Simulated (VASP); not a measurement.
Input for VASP

INCAR:
```
SYSTEM = Na2S
PREC = Accurate
ENCUT = 400
EDIFF = 1E-6
NELM = 100
ALGO = Normal
LREAL = .FALSE.
LASPH = .TRUE.
ISMEAR = 1
SIGMA = 0.3
GGA = PE
LWAVE = .FALSE.
LCHARG = .FALSE.
ISIF = 2
```

### KPOINTS
```
Automatic mesh
0
Gamma
5 5 5
0 0 0
```

File POSCAR:
```
Na2S
1
    0.0000000000     3.3354000000     3.3354000000
    3.3354000000     0.0000000000     3.3354000000
    3.3354000000     3.3354000000     0.0000000000
Na S
2 1
Direct
  0.2500000000   0.2500000000   0.2500000000
  0.7500000000   0.7500000000   0.7500000000
  0.0000000000   0.0000000000   0.0000000000
```

POTCAR, in this order: Na_pv S (PBE.64 set). Program: vasp_std.

### Question
One choice in this input is risky. Which, and does it do harm here?

### Answer
The risk: Methfessel-Paxton smearing was used on a material with a gap. Here it does no harm: the run (PBE GGA, plane waves, VASP's PBE PAW potentials (set 64)) converges to the same energy and pressure as with the safe setting.
### OSZICAR
```
       N       E                     dE             d eps       ncg     rms          rms(c)
DAV:   1     0.134449355531E+03    0.13445E+03   -0.94360E+03   280   0.124E+03
DAV:   2     0.514065178631E-01   -0.13440E+03   -0.13084E+03   298   0.336E+02
DAV:   3    -0.105913388693E+02   -0.10643E+02   -0.10611E+02   340   0.941E+01
DAV:   4    -0.108093147316E+02   -0.21798E+00   -0.21555E+00   334   0.140E+01
DAV:   5    -0.108132235443E+02   -0.39088E-02   -0.39085E-02   366   0.195E+00    0.363E+00
DAV:   6    -0.998777245187E+01    0.82545E+00   -0.18665E+00   296   0.652E+00    0.285E+00
DAV:   7    -0.993797841872E+01    0.49794E-01   -0.22601E-01   304   0.235E+00    0.189E+00
DAV:   8    -0.994722825348E+01   -0.92498E-02   -0.19757E-02   286   0.127E+00    0.638E-01
DAV:   9    -0.994708125676E+01    0.14700E-03   -0.54657E-04   364   0.192E-01    0.480E-01
DAV:  10    -0.994903030419E+01   -0.19490E-02   -0.49480E-03   280   0.409E-01    0.172E-01
DAV:  11    -0.994901219085E+01    0.18113E-04   -0.10711E-04   346   0.899E-02    0.891E-02
DAV:  12    -0.994905203176E+01   -0.39841E-04   -0.11118E-04   280   0.807E-02    0.355E-02
DAV:  13    -0.994905418029E+01   -0.21485E-05   -0.91851E-06   310   0.191E-02    0.128E-02
DAV:  14    -0.994905383306E+01    0.34723E-06   -0.94417E-07   218   0.873E-03
   1 F= -.99490538E+01 E0= -.99584991E+01  d E =0.283357E-01
```

The compound is Na2S in the antifluorite structure. The cell was not relaxed at this level.
